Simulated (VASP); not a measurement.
# Zn₁₂CO: harmonic vibrations of an adsorbate, by atoms left free

Zn₁₂CO, slab, 14 atoms in the cell. PBE with D3(BJ), harmonic vibrations; PAW potentials Zn, C, O (PBE set).

| Atoms left free | Zero-point energy (eV) | Vibrational entropy at 298 K (meV/K) | Displaced cells | Ionic steps, all stages | Electronic steps, all stages | Time (s) |
|---|---|---|---|---|---|---|
| the adsorbate | 0.159 | 0.629 | 12 | 76 | 887 | 1096 |
| the adsorbate and the three nearest surface atoms | 0.223 | 1.973 | 30 | 94 | 1060 | 1456 |
| the adsorbate and four metal atoms around it | 0.244 | 2.463 | 36 | 100 | 1122 | 1573 |

Limits: the slab is thin and the surface cell small, so the value carries both errors; the zero-point energy and the entropy count all atoms left free, so they grow with their number.

## Input of the first row

INCAR.step1:
```
ALGO = Normal
EDIFF = 1E-7
EDIFFG = -0.01
ENCUT = 400
GGA = PE
IBRION = 2
ISIF = 2
ISMEAR = 1
IVDW = 12
KPAR = 2
LASPH = True
LCHARG = False
LREAL = False
LWAVE = False
NELM = 100
NSW = 100
POTIM = 0.5
PREC = Accurate
SIGMA = 0.1
```

INCAR.step2, as INCAR.step1 but for:
```
- EDIFFG = -0.01
- IBRION = 2
- ISIF = 2
- NSW = 100
- POTIM = 0.5
+ IBRION = 5
+ NFREE = 2
+ NSW = 1
+ POTIM = 0.015
```

KPOINTS:
```
k-points
0
Gamma
  4 4 1
```

POSCAR.step1:
```
Zn12CO
1.0
    5.3400000000      0.0000000000      0.0000000000
    2.6700000000      4.6245756562      0.0000000000
    0.0000000000      0.0000000000     21.3060000000
Zn C O
12 1 1
Selective dynamics
Direct
    0.0000000000      0.0000000000      0.2816108139  F F F
    0.5000000000      0.0000000000      0.2816108139  F F F
    0.0000000000      0.5000000000      0.2816108139  F F F
    0.5000000000      0.5000000000      0.2816108139  F F F
   -0.1666666667      0.3333333333      0.3981507557  T T T
    0.3333333333      0.3333333333      0.3981507557  T T T
   -0.1666666667      0.8333333333      0.3981507557  T T T
    0.3333333333      0.8333333333      0.3981507557  T T T
    0.0000000000      0.0000000000      0.5146906975  T T T
    0.5000000000      0.0000000000      0.5146906975  T T T
    0.0000000000      0.5000000000      0.5146906975  T T T
    0.5000000000      0.5000000000      0.5146906975  T T T
    0.1666666667      0.1666666667      0.5730131514  T T T
    0.1666666667      0.1666666667      0.6279272601  T T T
```

POSCAR.step2:
```
Zn12CO
1.0
    5.3400000000      0.0000000000      0.0000000000
    2.6700000000      4.6245756562      0.0000000000
    0.0000000000      0.0000000000     21.3060000000
Zn C O
12 1 1
Selective dynamics
Direct
    0.0000000000      0.0000000000      0.2816108139  F F F
    0.5000000000      0.0000000000      0.2816108139  F F F
    0.0000000000      0.5000000000      0.2816108139  F F F
    0.5000000000      0.5000000000      0.2816108139  F F F
    0.8369079036      0.3315460482      0.3996104634  F F F
    0.3315460482      0.3315460482      0.3996104634  F F F
    0.8333333333      0.8333333333      0.3901629901  F F F
    0.3315460482      0.8369079036      0.3996104634  F F F
    0.9920088214      0.9920088214      0.5074973355  F F F
    0.5159823571      0.9920088214      0.5074973355  F F F
    0.9920088214      0.5159823571      0.5074973355  F F F
    0.5000000000      0.5000000000      0.5029299931  F F F
    0.1666666667      0.1666666667      0.5799102635  T T T
    0.1666666667      0.1666666667      0.6354096117  T T T
```

Commands (each step's output is kept before the next begins):
```
cat potpaw_PBE.64/Zn/POTCAR potpaw_PBE.64/C/POTCAR potpaw_PBE.64/O/POTCAR > POTCAR
cp INCAR.step1 INCAR
cp POSCAR.step1 POSCAR
mpirun -np 8 vasp_std > vasp.out
# POSCAR: the relaxed cell, only the named atoms free
cp INCAR.step2 INCAR
cp POSCAR.step2 POSCAR
mpirun -np 8 vasp_std > vasp.out
```

VASP 6.6.1 took 1096 s on 8 cores (Intel Xeon 6975P-C (Granite Rapids)), a shared host.
